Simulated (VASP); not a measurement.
Method: PBE GGA, VASP's PBE PAW potentials (set 64) (plane waves; VASP).

VASP ran on this input.

**POSCAR**
```
CoSi2
1.0
  0.0000000000   2.6786970382   2.6786970382
  2.6786970382   0.0000000000   2.6786970382
  2.6786970382   2.6786970382   0.0000000000
Co Si
1 2
Direct
  0.0000000000   0.0000000000   0.0000000000
  0.2500000000   0.2500000000   0.2500000000
  0.7500000000   0.7500000000   0.7500000000
```

### INCAR
```
# general
SYSTEM   =  CoSi2
PREC     =  Accurate
ENCUT    =  480
LREAL    =  .FALSE.
LASPH    =  .TRUE.

# electronic loop
EDIFF    =  1E-7
NELM     =  100
ALGO     =  Normal
LMAXMIX  =  4

# smearing
ISMEAR   =  1
SIGMA    =  0.1

# functional
GGA      =  PE

# ions
IBRION   =  2
NSW      =  40
ISIF     =  3
EDIFFG   =  -0.01
PSTRESS  =  20

# output
LWAVE    =  .FALSE.
LCHARG   =  .FALSE.
```

### KPOINTS
```
Automatic mesh
0
Gamma
10 10 10
0 0 0
```

POTCAR, in this order: Co Si (PBE.64 set). Program: vasp_std.

Question: What does the run give for the energy per atom (σ→0), volume per atom, band gap (on the k-mesh)?

Answer: 
- energy per atom (σ→0): -6.431 eV/atom
- band gap (on the k-mesh): none (metal, semimetal or under 0.01 eV)
- volume per atom: 12.68 Å^3/atom

OSZICAR:
```
...
DAV:   4    -0.192935478294E+02    0.30644E-03   -0.81435E-03  1156   0.745E-01    0.134E-01
DAV:   5    -0.192933551232E+02    0.19271E-03   -0.58941E-04  1620   0.504E-01    0.281E-02
DAV:   6    -0.192933520056E+02    0.31176E-05   -0.39323E-05  1252   0.637E-02    0.647E-03
DAV:   7    -0.192933522534E+02   -0.24779E-06   -0.16102E-06  1592   0.177E-02    0.473E-03
DAV:   8    -0.192933527092E+02   -0.45578E-06   -0.34603E-07  1248   0.896E-03    0.233E-03
DAV:   9    -0.192933525625E+02    0.14664E-06   -0.65821E-08   612   0.406E-03    0.353E-04
DAV:  10    -0.192933525534E+02    0.91768E-08   -0.59763E-09   584   0.154E-03
   3 F= -.18818535E+02 E0= -.18818867E+02  d E =-.249753E-02
```

The compound is CoSi2 in the fluorite structure. This run relaxes it under an external pressure of 2 GPa. F and E0 in the last OSZICAR line therefore include the pressure–volume term; the energy per atom given above doesn't. Symmetry was kept, so distortions that lower it aren't found. The run is not spin-polarised, so no magnetic state was tried. The electron count is odd and the run is not spin-polarised, which forces a metal.
